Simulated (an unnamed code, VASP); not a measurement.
# Al7As7H18 (AlAs wire along [111], 14 atoms a period, H-terminated): VASP beside the unnamed code, part 2 of 2

One calculation is typed for both programs; each brings its own data sets. How far apart do they land? Of the first pair: The structure shown is the start of the unnamed-code relaxation below; VASP solves that cell, so the two are compared at the walk's first step.

VASP 6.6.1 and the unnamed code.

So far. Step 4 (Side by side): The forces differ by 29 meV/Å r.m.s., which is 7.8 % of the r.m.s. force of 0.374 eV/Å (both taken over all components). Step 5 (unnamed code: relaxation, PBE): This is the run of step 2 again, met here at its other cell.

## (6) VASP: single point, PBE, cell relaxed in part, pair 2

Level of this step: PBE; plane waves and PAW (Al, As, H) (VASP).

The same cell, functional, mesh and smearing now go to VASP, with its own data sets.

INCAR

```
SYSTEM = Al7As7H18
PREC = Accurate
ENCUT = 500
EDIFF = 1E-06
NELM = 120
ISMEAR = -1
SIGMA = 0.05
LREAL = Auto
ALGO = Normal
GGA = PE
NBANDS = 60
LORBIT = 11
LWAVE = .FALSE.
LCHARG = .FALSE.
ISIF = 2
LASPH = .TRUE.
GGA_COMPAT = .FALSE.
EFERMI = MIDGAP
KPAR = 4
```

POSCAR

```
Al7As7H18
1.0
   13.4160000000      0.0000000000      0.0000000000
    0.0000000000     14.4200000000      0.0000000000
    0.0000000000      0.0000000000      9.9298058761
Al As H
7 7 18
Direct
    0.3409505635      0.4151197690      0.9882431735
    0.4999821529      0.6715422978      0.9882074919
    0.3425760586      0.5852832911      0.3239791985
    0.4999821529      0.3315837142      0.3240292973
    0.6573882472      0.5852832911      0.3239791985
    0.4999821529      0.5007436238      0.6993034808
    0.6590137423      0.4151197690      0.9882431735
    0.3549019155      0.4227514718      0.2439359899
    0.4999821529      0.6565929857      0.2438865394
    0.6450623903      0.4227514718      0.2439359899
    0.3577196790      0.5771578164      0.5790921885
    0.4999821529      0.3478851732      0.5791066611
    0.6422446268      0.5771578164      0.5790921885
    0.4999821529      0.5006107180      0.9401018214
    0.2423985457      0.6389522116      0.2890706580
    0.4999821529      0.2239919759      0.2891848961
    0.7575657601      0.6389522116      0.2890706580
    0.2647732465      0.3743316861      0.3051375890
    0.4999821529      0.7534410180      0.3049965013
    0.7351910593      0.3743316861      0.3051375890
    0.2637911903      0.5366674997      0.6405104032
    0.3484358058      0.6730905060      0.6404770444
    0.4153310400      0.2924374227      0.6405161181
    0.5846332658      0.2924374227      0.6405161181
    0.6515285000      0.6730905060      0.6404770444
    0.7361731155      0.5366674997      0.6405104032
    0.2469859368      0.4758546356      0.9426595688
    0.3506817115      0.3089715447      0.9429652653
    0.3963583227      0.7166972376      0.9426483465
    0.6036059831      0.7166972376      0.9426483465
    0.6492825943      0.3089715447      0.9429652653
    0.7529783690      0.4758546356      0.9426595688
```

KPOINTS

```
Automatic mesh
0
Gamma
1 1 9
0 0 0
```

PAW data sets: Al, As and H (PBE family, release 64).

Started as:

```sh
mpirun -np 4 vasp_std
```

The program printed:

```text
[... set-up lines as in an earlier step ...]
 entering main loop
       N       E                     dE             d eps       ncg     rms          rms(c)
DAV:   1     0.373626837195E+03    0.37363E+03   -0.19408E+04   600   0.785E+02
DAV:   2    -0.547988579229E+02   -0.42843E+03   -0.41474E+03   892   0.146E+02
DAV:   3    -0.123979150425E+03   -0.69180E+02   -0.68775E+02   744   0.629E+01
DAV:   4    -0.126764673674E+03   -0.27855E+01   -0.27804E+01   784   0.151E+01
[...]
DAV:  23    -0.119607643535E+03   -0.32267E-05   -0.33404E-07   632   0.126E-03    0.714E-04
DAV:  24    -0.119607644794E+03   -0.12587E-05   -0.44772E-08   632   0.760E-04    0.169E-04
DAV:  25    -0.119607645731E+03   -0.93689E-06   -0.53144E-08   576   0.552E-04
   1 F= -.11960765E+03 E0= -.11960765E+03  d E =-.516749E-15
```

Parts of OUTCAR (step 6):

```text
  Total        0.4040357      0.3458636     -0.0032097      0.0000000      0.0161651      0.0000000
  in kB        0.3369778      0.2884605     -0.0026770      0.0000000      0.0134822      0.0000000
  external PRESSURE =       0.2075871 kB  Pullay stress =       0.0000000 kB

 POSITION                                       TOTAL-FORCE (eV/Angst)
 -----------------------------------------------------------------------------------
      4.57419      5.98603      9.81306        -0.013242     -0.005610      0.010984
      6.70776      9.68364      9.81271         0.000000      0.020822      0.007653
      4.59600      8.43979      3.21705        -0.009906      0.004512      0.003799
      6.70776      4.78144      3.21755         0.000000     -0.010884      0.003165
      8.81952      8.43979      3.21705         0.009906      0.004512      0.003799
      6.70776      7.22072      6.94395         0.000000      0.000372      0.002515
      8.84133      5.98603      9.81306         0.013242     -0.005610      0.010984
      4.76136      6.09608      2.42224         0.057794      0.031666     -0.034828
      6.70776      9.46807      2.42175         0.000000     -0.066906     -0.035060
      8.65416      6.09608      2.42224        -0.057794      0.031666     -0.034828
      4.79917      8.32262      5.75027         0.071615     -0.046367     -0.081982
      6.70776      5.01650      5.75042         0.000000      0.086342     -0.080230
      8.61635      8.32262      5.75027        -0.071615     -0.046367     -0.081982
      6.70776      7.21881      9.33503         0.000000     -0.000438      0.013697
[...]
-----------------------------------------------------------------------------------
    total drift:                               -0.000000     -0.003095      0.005422

  FREE ENERGIE OF THE ION-ELECTRON SYSTEM (eV)
  ---------------------------------------------------
  free  energy   TOTEN  =      -119.6076457308 eV

  energy  without entropy=     -119.6076457308  energy(sigma->0) =     -119.60764573

[... 1 part as in an earlier step ...]

[... 2 further parts left out ...]
[key lines of the parts left out:]
E-fermi :  -2.6589
```

## (7) Side by side

What differs besides the data sets and the points named for the pairs above, as far as they apply: the data sets hold 144 valence electrons in the unnamed code (on its PAW soft_1 files) and 74 in VASP; the cutoff is 420 eV in the unnamed code and 500 eV in VASP (PREC = Accurate, projectors in real space); the unnamed code's pressure holds a Pulay correction, VASP's none. Total energies have different zeros and are not compared.

Both answers:

```
              quantity  unnamed  VASP  difference
        pressure (GPa)    0.00   0.02       -0.02
gap on the k mesh (eV)   3.643  3.638      +0.005
```

Forces on 7 of the 32 atoms, those with the largest forces and the largest differences (eV/Å; atoms numbered as in POSCAR):

| atom | unnamed code x, y, z | VASP x, y, z |
| --- | --- | --- |
| As11 | 0.005, -0.003, -0.012 | 0.072, -0.046, -0.082 |
| As12 | 0.000, 0.005, -0.013 | 0.000, 0.086, -0.080 |
| As13 | -0.005, -0.003, -0.012 | -0.072, -0.046, -0.082 |
| H21 | -0.008, -0.002, 0.003 | -0.077, -0.032, 0.037 |
| H22 | -0.002, 0.008, 0.003 | -0.010, 0.083, 0.037 |
| H25 | 0.002, 0.008, 0.003 | 0.010, 0.083, 0.037 |
| H26 | 0.008, -0.002, 0.003 | 0.077, -0.032, 0.037 |

The forces differ by 34 meV/Å r.m.s., where the r.m.s. force is 0.005 eV/Å in the unnamed code and 0.037 eV/Å in VASP: the atoms lie near their places of rest in the unnamed code, so a percentage would say little (all taken over all components). A gap on the mesh is an upper bound, since the band edges may lie between its points.

## (8) Summary of results

```
r.m.s. force difference (single point, PBE, start cell, pair 1)           : 7.8 % of the r.m.s. force
r.m.s. force difference (single point, PBE, cell relaxed in part, pair 2) : 34 meV/Å
```

In words: The r.m.s. force difference is 34 meV/Å (single point, PBE, cell relaxed in part, pair 2), beyond the 12 meV/Å picked in this series as the mark of a large difference. The data sets hold unlike numbers of valence electrons (144 in the unnamed code and 74 in VASP), so part of the differences may come from the potentials. What causes the difference of the single point, PBE, start cell, pair 1 pair stays open here. What causes the difference of the single point, PBE, cell relaxed in part, pair 2 pair stays open here. How closely two codes agree says nothing of how well the functional describes the real material.

[Lines on the potential files, build, host, timing and source positions are cut from VASP's logs without a mark.]

[Logs are printed without paths, hosts, clocks, repeated set-up lines and the standing remarks that a program may print on its own settings, such as how far it seeks lower states.]

[Hosts, paths, dates, database ids (printed as entryN), source tags and the programs' standing remarks are cut or masked in the printed files.]

[VASP runs that did not converge can be left out without a line of their own.]
